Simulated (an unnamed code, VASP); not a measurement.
# Cross-check of Al36NO53 (amorphous Al2O3 at 2.75 g/cm^3) between VASP and the unnamed code, part 2 of 3

Wanted: the spread between two codes on one cell, functional and k mesh. Of the first pair: The structure shown is the start of the unnamed-code relaxation below; VASP solves that cell, so the two are compared at the walk's first step.

VASP 6.6.1 and the unnamed code.

So far: Starting point; the unnamed code: relaxation, PBE.

## (3) VASP: single point, PBE, start cell, pair 1

Level of this step: PBE, spin-polarised from a ferromagnetic start; plane waves and PAW (Al, O, N) (VASP).

The same cell, functional, mesh and smearing now go to VASP, with its own data sets.

Lines of VASP's logs that name or quote its potential files are left out.

Input file INCAR:

```
SYSTEM = Al36NO53
PREC = Accurate
ENCUT = 520
EDIFF = 1E-06
NELM = 200
ISMEAR = -1
SIGMA = 0.025
LREAL = Auto
ALGO = Normal
GGA = PE
NBANDS = 280
ISPIN = 2
MAGMOM = -0 -0 -0 0 0 -0 0 -0 -0 -0 -0 -0 -0 -0 0 0 -0 0 0 -0 -0 0 -0 -0 0 -0 -0 -0 -0 -0 -0 -0 0 0 0 -0 0.11 0 -0 0 0 0 0 0 0 0 0 0 0 0 0 0 0 0 0 0 0 0 0 -0 0 0 0 -0 -0 0 -0 -0 -0 -0 0.01 -0 -0 0 0.01 0 -0 -0 0 0 0 0.03 -0 -0 0 0 -0 0 -0 0.53
LORBIT = 11
LWAVE = .FALSE.
LCHARG = .FALSE.
ISIF = 2
LASPH = .TRUE.
GGA_COMPAT = .FALSE.
NCORE = 2
```

Input file POSCAR:

```
Al36NO53
1.0
   10.3547000000      0.0000000000      0.0000000000
    0.0000000000     10.3547000000      0.0000000000
    0.0000000000      0.0000000000     10.3547000000
Al O N
36 53 1
Direct
    0.9583763895      0.7886853313      0.2404801684
    0.3675142689      0.1784600230      0.2088713338
    0.6080427246      0.1021661661      0.3238336214
    0.6477927897      0.1494973297      0.6302258878
    0.5252107739      0.8330130279      0.3899678407
    0.2390605232      0.1515253943      0.7912542131
    0.2277419916      0.7510116179      0.7222034438
    0.3473881426      0.3745835225      0.9863443654
    0.1303659208      0.0803596434      0.3564371735
    0.0577708673      0.2692303978      0.9824620704
    0.6656204429      0.8621978425      0.1278163539
    0.8058562778      0.7213342733      0.4526446927
    0.2308227182      0.7987966817      0.4074671405
    0.6028566738      0.5310052440      0.3601456343
    0.8571663110      0.0171516316      0.4592890185
    0.3457463760      0.0761876249      0.5013472143
    0.3160304017      0.5363264991      0.5241387969
    0.8945309859      0.0222314505      0.0164466378
    0.7509729881      0.6590920065      0.7587182632
    0.4679710663      0.9404811342      0.6927482206
    0.0112026423      0.4878847287      0.3652737404
    0.4397230243      0.6288352149      0.8114189692
    0.9271538528      0.8737191807      0.7363419510
    0.8746076661      0.6698600635      0.0053985147
    0.9304277285      0.1528291500      0.7366413320
    0.1742976619      0.5848745014      0.9987348740
    0.1688605174      0.9875515466      0.0723246448
    0.5969173419      0.5762890282      0.0345253846
    0.3716862874      0.7632572648      0.1387292727
    0.4141500961      0.3597786512      0.6892715385
    0.7910996939      0.3900644152      0.8821501347
    0.6461606807      0.1658473930      0.0566795755
    0.8881860411      0.2306102543      0.2374863589
    0.8160835176      0.4008517871      0.5846716950
    0.3193911943      0.4892754015      0.2588776111
    0.1269471834      0.3041807102      0.5614165548
    0.1165461095      0.7962084850      0.2901098052
    0.9166079172      0.0211208437      0.8496045274
    0.4880392479      0.1347214308      0.1019923320
    0.1868813196      0.5011926951      0.3719663534
    0.4394815881      0.5307444928      0.6676291925
    0.4675075087      0.9323109313      0.5169439964
    0.6806088057      0.2780186775      0.9396699084
    0.3805325118      0.7802833496      0.3138381604
    0.6107757830      0.0180208021      0.7291181782
    0.2884390663      0.8757858750      0.0494654601
    0.0073686345      0.9282161724      0.1032284856
    0.6354022811      0.7021835495      0.4111079993
    0.2607704714      0.3945164998      0.6078495756
    0.7970873130      0.2412431070      0.6575178421
    0.3328923098      0.0588138720      0.6818546167
    0.0899881213      0.8366925164      0.7315228833
    0.2075096333      0.2001603137      0.4521038755
    0.9598346645      0.1143635257      0.3549209538
    0.1702705052      0.4052072972      0.9890484514
    0.2195235014      0.9647696215      0.4481829507
    0.6035906400      0.9345707746      0.2732961843
    0.8131862826      0.7483654765      0.6218335635
    0.3952794383      0.7971935450      0.7504804581
    0.2516345235      0.6301293133      0.8487933016
    0.4298820825      0.5098457705      0.3937535612
    0.9458313616      0.1784213932      0.0830637295
    0.3447613161      0.3441046095      0.1634137155
    0.0291365274      0.6410229171      0.0559359518
    0.2476653114      0.6955005939      0.5501752827
    0.7901339488      0.4894009484      0.7329811583
    0.0983418158      0.1989338175      0.6969878413
    0.4423015635      0.1412208949      0.3610824070
    0.9134885608      0.0106135378      0.6173331917
    0.9849247202      0.3995287164      0.5238877032
    0.8589143094      0.8694988749      0.3751146822
    0.5402957111      0.7499299835      0.0850048770
    0.6048654234      0.6643746318      0.8448627193
    0.1652872609      0.1246390528      0.9475407303
    0.9630505954      0.3761190570      0.2514124021
    0.8097289154      0.7650342357      0.1359382696
    0.9405583938      0.3020947010      0.8621495553
    0.7702202864      0.5321448231      0.9872328508
    0.3492713454      0.2834558220      0.8360358098
    0.7006769873      0.0917168049      0.4683187345
    0.7247336958      0.0044134548      0.0454769332
    0.7187364192      0.4579562904      0.4614619448
    0.8590012265      0.7542082339      0.8574270621
    0.4581494394      0.5013472143      0.9480525752
    0.2128984905      0.0957439617      0.2048538345
    0.5169729688      0.2545414160      0.6112103682
    0.7167469845      0.1949259756      0.2230001835
    0.5911518441      0.5157271577      0.1936415348
    0.2942045641      0.6051068597      0.1293229162
    0.9214366423      0.6347552319      0.3581175698
```

Input file KPOINTS:

```
Automatic mesh
0
Gamma
1 1 1
0 0 0
```

Potentials, in the order of the species: Al, O and N (PBE family, release 64).

Command:

```bash
> mpirun -np 8 vasp_gam
```

Numbers of over 12 decimals in the logs are rounded to 6 here.

The program printed:

```text
[banner, memory and clock lines left out]
running    8 mpi-ranks, on    1 nodes
[...]
LDA part: xc-table for (Slater+PW92), standard interpolation
 POSCAR, INCAR and KPOINTS ok, starting setup
[...]
entering main loop
       N       E                     dE             d eps       ncg     rms          rms(c)
DAV:   1     0.361723213420E+04    0.36172E+04   -0.24733E+05  1136   0.149E+03
DAV:   2    -0.420531405882E+03   -0.40378E+04   -0.38853E+04  1384   0.352E+02
DAV:   3    -0.752055478930E+03   -0.33152E+03   -0.32904E+03  1320   0.107E+02
DAV:   4    -0.758294354234E+03   -0.62389E+01   -0.62171E+01  1328   0.162E+01
[...]
DAV:  17    -0.659620874701E+03   -0.36973E-05   -0.14096E-05  1288   0.129E-02    0.777E-03
DAV:  18    -0.659620875341E+03   -0.63985E-06   -0.10893E-05  1240   0.926E-03    0.395E-03
DAV:  19    -0.659620875524E+03   -0.18299E-06   -0.14648E-06   936   0.359E-03
   1 F= -.65962088E+03 E0= -.65962088E+03  d E =-.553341E-10  mag=     1.0000
```

Parts of OUTCAR (step 3):

```text
  Total      -22.6674806    -18.6731276    -18.2333179     -2.7803538     10.1465821      8.9335603
  in kB      -32.7115612    -26.9472894    -26.3125976     -4.0123433     14.6425863     12.8920681
  external PRESSURE =     -28.6571494 kB  Pullay stress =       0.0000000 kB

  FREE ENERGIE OF THE ION-ELECTRON SYSTEM (eV)
  ---------------------------------------------------
  free  energy   TOTEN  =      -659.6208755242 eV

  energy  without entropy=     -659.6208755242  energy(sigma->0) =     -659.62087552

 magnetization (x)
# of ion       s       p       d       tot
------------------------------------------
    1       -0.002  -0.002   0.000  -0.005
    2       -0.000  -0.000   0.000  -0.000
    3       -0.000  -0.000   0.000  -0.000
    4        0.000   0.000   0.000   0.000
    5       -0.000   0.000   0.000   0.000
    6       -0.000  -0.000   0.000  -0.000
    7        0.000   0.000   0.000   0.000
    8       -0.000   0.000   0.000   0.000
    9       -0.000  -0.000   0.000  -0.000
   10       -0.000  -0.000   0.000  -0.000
   11       -0.000   0.000   0.000   0.000
   12       -0.003  -0.002   0.000  -0.004
   13       -0.000  -0.000   0.000  -0.001
[...]
--------------------------------------------------
tot          0.010   0.669   0.000   0.679

[... 3 further parts left out ...]
[key lines of the parts left out:]
E-fermi :   3.4546
```

The run ends at a pressure of -2.87 GPa, with forces up to 1.5 eV/Å.

## (4) Side by side

Known differences besides the potentials themselves: VASP starts from the moments at which the unnamed code ended; the cutoff is 420 eV in the unnamed code and 520 eV in VASP (PREC = Accurate, projectors in real space). Total energies have different zeros and are not compared.

Forces on 10 of the 90 atoms, those with the largest forces and the largest differences (eV/Å; atoms numbered as in POSCAR):

```csv
atom,"unnamed code x, y, z","VASP x, y, z"
Al1,"-0.507, -0.150, -0.378","-0.525, -0.155, -0.394"
Al2,"0.018, 0.031, 0.002","-0.012, 0.042, 0.008"
Al4,"0.030, -0.009, 0.001","0.055, 0.006, -0.021"
Al12,"-0.940, 0.740, 0.841","-0.942, 0.729, 0.828"
Al13,"0.265, -0.025, 0.256","0.287, -0.031, 0.275"
Al20,"0.009, 0.007, -0.017","-0.021, -0.004, -0.015"
Al21,"0.916, -1.144, 0.162","0.919, -1.119, 0.164"
O70,"0.049, -0.248, 0.121","0.042, -0.251, 0.119"
O71,"0.046, 0.479, 0.100","0.052, 0.482, 0.094"
N90,"0.499, 0.278, -0.907","0.501, 0.271, -0.897"
```

The forces differ by 9.0 meV/Å r.m.s., which is 5.6 % of the r.m.s. force of 0.160 eV/Å (both taken over all components). Moments aren't recorded for both runs of this pair, so they may hold unlike magnetic states.

## (5) the unnamed code: relaxation, PBE

This run makes the geometry at which the two programs are then compared.

The structure compared here is the end of the unnamed-code relaxation.

This is the run of step 2 again, met here at its other cell.

## (6) VASP: single point, PBE, relaxed atoms in a fixed cell, pair 2

The same cell, functional, mesh and smearing now go to VASP, with its own data sets.

INCAR is that of step 3.

Input file POSCAR:

```
Al36NO53
1.0
   10.3547000000      0.0000000000      0.0000000000
    0.0000000000     10.3547000000      0.0000000000
    0.0000000000      0.0000000000     10.3547000000
Al O N
36 53 1
Direct
    0.9541800000      0.7864000000      0.2373400000
    0.3680100000      0.1782600000      0.2086000000
    0.6081100000      0.1024900000      0.3237000000
    0.6478800000      0.1502600000      0.6308200000
    0.5238000000      0.8328200000      0.3894100000
    0.2398300000      0.1511100000      0.7924400000
    0.2274700000      0.7503300000      0.7223300000
    0.3473700000      0.3746400000      0.9867800000
    0.1301000000      0.0828700000      0.3571000000
    0.0571700000      0.2697200000      0.9834900000
    0.6628700000      0.8636900000      0.1260200000
    0.8046000000      0.7275600000      0.4542500000
    0.2298800000      0.7972000000      0.4100700000
    0.6050100000      0.5317800000      0.3592400000
    0.8570400000      0.0201700000      0.4597200000
    0.3453100000      0.0754400000      0.5010700000
    0.3175900000      0.5345400000      0.5238600000
    0.8939900000      0.0203400000      0.0171800000
    0.7507600000      0.6602700000      0.7584400000
    0.4678100000      0.9403000000      0.6924700000
    0.0172700000      0.4834500000      0.3647300000
    0.4396200000      0.6287600000      0.8117600000
    0.9263100000      0.8740000000      0.7352900000
    0.8743200000      0.6694900000      0.0039300000
    0.9306200000      0.1530100000      0.7376400000
    0.1741400000      0.5848000000      0.9990900000
    0.1679000000      0.9895900000      0.0727300000
    0.5972800000      0.5774400000      0.0326000000
    0.3707400000      0.7627500000      0.1388800000
    0.4150300000      0.3597600000      0.6912100000
    0.7907800000      0.3902600000      0.8796100000
    0.6460300000      0.1668000000      0.0557300000
    0.8883800000      0.2303000000      0.2366500000
    0.8178400000      0.4008100000      0.5825800000
    0.3234200000      0.4888600000      0.2590500000
    0.1286200000      0.3029100000      0.5640700000
    0.1092700000      0.7863900000      0.2996100000
    0.9173800000      0.0202800000      0.8503100000
    0.4880100000      0.1345500000      0.1011800000
    0.1922800000      0.4971900000      0.3740300000
    0.4409200000      0.5304300000      0.6683700000
    0.4662000000      0.9318400000      0.5166800000
    0.6799700000      0.2787600000      0.9382100000
    0.3782700000      0.7797900000      0.3140400000
    0.6105500000      0.0179900000      0.7287300000
    0.2851600000      0.8754400000      0.0526200000
    0.0074500000      0.9278500000      0.1066100000
    0.6344700000      0.7028600000      0.4124100000
    0.2617400000      0.3942200000      0.6104400000
    0.7970500000      0.2422600000      0.6587500000
    0.3324100000      0.0580600000      0.6820100000
    0.0890600000      0.8354300000      0.7284800000
    0.2090100000      0.1995100000      0.4542200000
    0.9601400000      0.1167400000      0.3556100000
    0.1702700000      0.4052200000      0.9893800000
    0.2185000000      0.9642600000      0.4455400000
    0.6016500000      0.9348400000      0.2726600000
    0.8095500000      0.7549500000      0.6236400000
    0.3952900000      0.7971700000      0.7510400000
    0.2518800000      0.6303200000      0.8494300000
    0.4331400000      0.5094300000      0.3942600000
    0.9453200000      0.1767700000      0.0824600000
    0.3463400000      0.3439300000      0.1632500000
    0.0293700000      0.6433800000      0.0542500000
    0.2492700000      0.6938600000      0.5512200000
    0.7906800000      0.4908700000      0.7303300000
    0.0990900000      0.1981700000      0.6991600000
    0.4422200000      0.1410200000      0.3608300000
    0.9139200000      0.0127200000      0.6175700000
    0.9868600000      0.3951400000      0.5234400000
    0.8561300000      0.8743200000      0.3738600000
    0.5379800000      0.7510700000      0.0837700000
    0.6050500000      0.6641100000      0.8461200000
    0.1653400000      0.1248400000      0.9485500000
    0.9685100000      0.3733700000      0.2485400000
    0.8066300000      0.7670400000      0.1309900000
    0.9406300000      0.3025200000      0.8624500000
    0.7706100000      0.5315500000      0.9856700000
    0.3500800000      0.2825300000      0.8374800000
    0.7002000000      0.0938000000      0.4685000000
    0.7236900000      0.0054100000      0.0445400000
    0.7207300000      0.4543900000      0.4572700000
    0.8599000000      0.7539300000      0.8566200000
    0.4578500000      0.5013300000      0.9479500000
    0.2124300000      0.0972400000      0.2053800000
    0.5170400000      0.2548700000      0.6122400000
    0.7166800000      0.1954700000      0.2223800000
    0.5915000000      0.5184500000      0.1924100000
    0.2937800000      0.6045600000      0.1300500000
    0.9223500000      0.6346100000      0.3542100000
```

KPOINTS is that of step 3.

Command:

```bash
> mpirun -np 8 vasp_gam
```

The program printed:

```text
[... set-up lines as in an earlier step ...]
 entering main loop
       N       E                     dE             d eps       ncg     rms          rms(c)
DAV:   1     0.361783035164E+04    0.36178E+04   -0.24733E+05  1136   0.149E+03
DAV:   2    -0.419158627962E+03   -0.40370E+04   -0.38869E+04  1384   0.352E+02
DAV:   3    -0.752054403025E+03   -0.33290E+03   -0.33042E+03  1312   0.107E+02
DAV:   4    -0.758349495925E+03   -0.62951E+01   -0.62725E+01  1328   0.162E+01
[...]
DAV:  17    -0.659817253024E+03   -0.38213E-05   -0.17109E-05  1272   0.141E-02    0.721E-03
DAV:  18    -0.659817253861E+03   -0.83685E-06   -0.10216E-05  1256   0.862E-03    0.389E-03
DAV:  19    -0.659817254016E+03   -0.15493E-06   -0.12434E-06   872   0.313E-03
   1 F= -.65981725E+03 E0= -.65981725E+03  d E =-.466325E-10  mag=     1.0000
```

Parts of OUTCAR (step 6):

```text
  Total      -23.9280329    -20.0500051    -19.0409650     -1.1418165      9.2301886      9.6311047
  in kB      -34.5306709    -28.9342685    -27.4781174     -1.6477614     13.3201341     13.8986982
  external PRESSURE =     -30.3143523 kB  Pullay stress =       0.0000000 kB

  FREE ENERGIE OF THE ION-ELECTRON SYSTEM (eV)
  ---------------------------------------------------
  free  energy   TOTEN  =      -659.8172540161 eV

  energy  without entropy=     -659.8172540160  energy(sigma->0) =     -659.81725402

 magnetization (x)
# of ion       s       p       d       tot
------------------------------------------
    1       -0.003  -0.002   0.000  -0.005
    2       -0.000  -0.000   0.000  -0.000
    3       -0.000  -0.000   0.000  -0.000
    4        0.000   0.000   0.000   0.000
    5       -0.000   0.000   0.000   0.000
    6       -0.000  -0.000   0.000  -0.000
    7        0.000   0.000   0.000   0.000
    8       -0.000   0.000   0.000   0.000
    9       -0.000  -0.000   0.000  -0.000
   10       -0.000  -0.000   0.000  -0.000
   11       -0.000  -0.000   0.000  -0.000
   12       -0.003  -0.002   0.000  -0.004
   13       -0.001  -0.000   0.000  -0.001
[...]
--------------------------------------------------
tot          0.012   0.677   0.000   0.688

[... 1 part as in an earlier step ...]

[... 2 further parts left out ...]
[key lines of the parts left out:]
E-fermi :   3.6867
```

The run ends at a pressure of -3.03 GPa, with forces up to 0.069 eV/Å.

## (7) Side by side

What differs besides the data sets and the points named for the pairs above, as far as they apply: site moments are counted in spheres of each program's own size. Total energies have different zeros and are not compared.

The two programs side by side:

```csv
quantity,unnamed code,VASP,difference
gap on the k mesh (eV),1.509,1.523,-0.014
total moment (μB),1.00,1.00,0.00
moment on N90 (μB),0.53,0.51,+0.02
moment on O37 (μB),0.11,0.12,-0.01
```

The largest component of a force difference here is 32 meV/Å. A gap on the mesh is an upper bound, since the band edges may lie between its points.

(Part 2 of 3 ends here.)

[Lines on the potential files, build, host, timing and source positions are cut from VASP's logs without a mark.]

[Logs are printed without paths, hosts, clocks, repeated set-up lines and the standing remarks that a program may print on its own settings, such as how far it seeks lower states.]

[Hosts, paths, dates, database ids (printed as entryN), source tags and the programs' standing remarks are cut or masked in the printed files.]

[VASP runs that did not converge can be left out without a line of their own.]
